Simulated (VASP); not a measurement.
All values below come from PBE GGA, VASP's PBE PAW potentials (set 64) (plane waves; VASP).

The input files of a VASP run:

### INCAR
```
# general
SYSTEM  = PbI2
PREC    = Normal
ENCUT   = 400
LREAL   = .FALSE.
LASPH   = .TRUE.

# electronic loop
EDIFF   = 1E-5
NELM    = 100
NELMIN  = 4
ALGO    = Fast
LMAXMIX = 4

# smearing
ISMEAR  = 0
SIGMA   = 0.05

# functional
GGA     = PE

# ions
IBRION  = 2
NSW     = 20
ISIF    = 2
EDIFFG  = -0.03

# output
LWAVE   = .FALSE.
LCHARG  = .FALSE.
```

### POSCAR
```
PbI2
1
    4.6726718088     0.0000000000     0.0000000000
   -2.3363359044     4.0466527481     0.0000000000
    0.0000000000     0.0000000000    15.4797220084
Pb I
2 4
Direct
  0.6666670000   0.3333330000   0.5001000000
  0.3333330000   0.6666670000   0.0001000000
  0.6666670000   0.3333330000   0.8713500000
  0.3333330000   0.6666670000   0.3713500000
  0.0000000000   0.0000000000   0.1285500000
  0.0000000000   0.0000000000   0.6285500000
```

KPOINTS:
```
K-points
0
Gamma
  7 7 2
0 0 0
```

POTCAR, in this order: Pb I (PBE.64 set). Program: vasp_std.

Q: Predict the energy per atom (σ→0).

A: 
The energy per atom (σ→0) is -2881 meV/atom.

File OSZICAR:
```
...
RMM:   2    -0.172810252192E+02   -0.67139E-01   -0.75531E-01   709   0.449E+00    0.662E-01
RMM:   3    -0.172865561817E+02   -0.55310E-02   -0.76678E-02   719   0.176E+00    0.479E-01
RMM:   4    -0.172864856652E+02    0.70516E-04   -0.16590E-02   709   0.832E-01    0.211E-01
RMM:   5    -0.172867980219E+02   -0.31236E-03   -0.36802E-03   763   0.384E-01    0.142E-01
RMM:   6    -0.172868863025E+02   -0.88281E-04   -0.91892E-04   819   0.184E-01    0.114E-01
RMM:   7    -0.172868689926E+02    0.17310E-04   -0.13448E-04   705   0.701E-02    0.347E-02
RMM:   8    -0.172868711872E+02   -0.21946E-05   -0.90505E-05   634   0.425E-02
   5 F= -.17286871E+02 E0= -.17286871E+02  d E =-.124650E+00
```

The structure comes from a computed database's PbI2 entry (P6_3mc); how it stands against other phases isn't given here. This run relaxes the ions in a fixed cell. Symmetry was kept, so distortions that lower it aren't found.
